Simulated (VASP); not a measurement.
Given:

```xyz
2
Lattice="1.3776 -2.3860 0.0000 1.3776 2.3860 0.0000 0.0000 0.0000 4.3412" Properties=species:S:1:pos:R:3 pbc="T T T"
Os     1.3776     0.7953     1.0853
Os     1.3776    -0.7953     3.2559
```

Computed with PBE GGA, VASP's PBE PAW potentials (set 64) (plane waves; VASP). Numerical set-up: 480 eV cut-off, 14×14×8 Γ-centred mesh, first-order Methfessel-Paxton smearing of 0.10 eV, potentials Os.

Each row applies one change to this cell, which was relaxed at other settings and keeps the small stress of the first row; at a fixed cut-off the stress holds a Pulay part, so it need not integrate to ΔE exactly. Stress is in GPa, positive when the cell is compressed.

| change | ΔE (meV/atom) | σxx | σyy | σzz | largest shear component, with its sign (GPa) | largest force (eV/Å) |
|---|---|---|---|---|---|---|
| none | 0.0 | 0.11 | 0.11 | 0.13 | 0.00 | 0.000 |
| uniaxial strain of +1.5 % along z | 7.6 | -3.16 | -3.16 | -11.37 | 0.00 | 0.000 |
| isotropic strain of -0.5 % | 4.4 | 6.30 | 6.30 | 6.79 | 0.00 | 0.000 |
| atom 1 (Os) moved by 0.050 Å along y | 4.6 | 1.41 | -0.93 | 0.30 | 0.00 | 0.391 |
| isotropic strain of -4.0 % | ___ | ___ | ___ | ___ | ___ | ___ |
| isotropic strain of +1.0 % | 15.2 | -10.88 | -10.88 | -11.70 | 0.00 | 0.000 |
| atom 1 (Os) moved by 0.200 Å along z | 169.0 | 4.44 | 4.44 | 19.79 | 0.00 | 3.598 |
| atom 2 (Os) moved by -0.050 Å along y | 4.6 | 1.41 | -0.93 | 0.30 | 0.00 | 0.391 |
| biaxial strain of +1.5 % in the xz plane with the ions relaxed | ___ | ___ | ___ | ___ | ___ | ___ |

Question: Fill in the missing entries.

Answer: 
- biaxial strain of +1.5 % in the xz plane with the ions relaxed, ΔE (meV/atom): 18.2
- biaxial strain of +1.5 % in the xz plane with the ions relaxed, σxx: -12.56
- biaxial strain of +1.5 % in the xz plane with the ions relaxed, σyy: -6.71
- biaxial strain of +1.5 % in the xz plane with the ions relaxed, σzz: -14.30
- biaxial strain of +1.5 % in the xz plane with the ions relaxed, largest shear component, with its sign (GPa): 0.00
- biaxial strain of +1.5 % in the xz plane with the ions relaxed, largest force (eV/Å): 0.001
- isotropic strain of -4.0 %, ΔE (meV/atom): 307.7
- isotropic strain of -4.0 %, σxx: 65.66
- isotropic strain of -4.0 %, σyy: 65.66
- isotropic strain of -4.0 %, σzz: 70.55
- isotropic strain of -4.0 %, largest shear component, with its sign (GPa): 0.00
- isotropic strain of -4.0 %, largest force (eV/Å): 0.000

Failed runs are left out, and for metals the shear rows, which the mesh's noise covers.

The compound is Os in the hcp structure.
